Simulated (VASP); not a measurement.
# VASP inputs for LaP (strained rocksalt)

INCAR

```
PREC = Accurate
ENCUT = 520
LELF = .TRUE.
METAGGA = R2SCAN
NBANDS = 15
ALGO = Normal
LCHARG = .TRUE.
ISIF = 2
LWAVE = .FALSE.
NSW = 0
SIGMA = 0.02
NELM = 120
LASPH = .TRUE.
ISMEAR = -1
LREAL = .FALSE.
EDIFF = 1E-7
IBRION = -1
```

KPOINTS

```
KPOINTS created by Atomic Simulation Environment
0
Gamma
8 8 8
0 0 0
```

KPOINTS_OPT

```
special points
7
Reciprocal
0.0000000000 0.0000000000 0.0000000000 1
0.5000000000 0.0000000000 0.5000000000 1
0.6250000000 0.2500000000 0.6250000000 1
0.3750000000 0.3750000000 0.7500000000 1
0.5000000000 0.5000000000 0.5000000000 1
0.5000000000 0.2500000000 0.7500000000 1
0.0000000000 0.5000000000 0.5000000000 1
```

POSCAR

```
La P
 1.0000000000000000
     0.0000000000000000    3.0374441022999998    3.0830057639000001
     3.0374441022999998    0.0000000000000000    3.0830057639000001
     3.0374441022999998    3.0374441022999998    0.0000000000000000
 La  P
   1   1
Cartesian
  0.0000000000000000  0.0000000000000000  0.0000000000000000
  3.0374441023000007  3.0374441023000007  3.0830057639000001
```

VASP ran with the recommended PBE PAW datasets (16 valence electrons in the cell).

Q: Estimate the main results of this run.

A: gap between bands v and c 0.13 eV; least direct gap 0.39 eV; pressure -1.4 GPa.

Band v is the last that the valence electrons fill when counted band by band, and c is the next. Levels in eV from the top of v:

```tsv
point	v−1	v	c	c+1
Γ	0.00	0.00	1.88	2.00
X	-0.33	-0.27	0.13	3.18
K	-1.25	-1.07	1.58	3.11
L	-1.78	-1.78	2.75	3.04
W	-1.20	-1.11	2.45	2.47
```

Time and hardware: the r2SCAN single point behind this (2 atoms in its input) needed 2.7 min of wall time on one MPI rank of Intel Xeon Platinum 8488C. Launch command: `mpirun -np 1 vasp_std`. The host was shared with other jobs, which can slow a run.
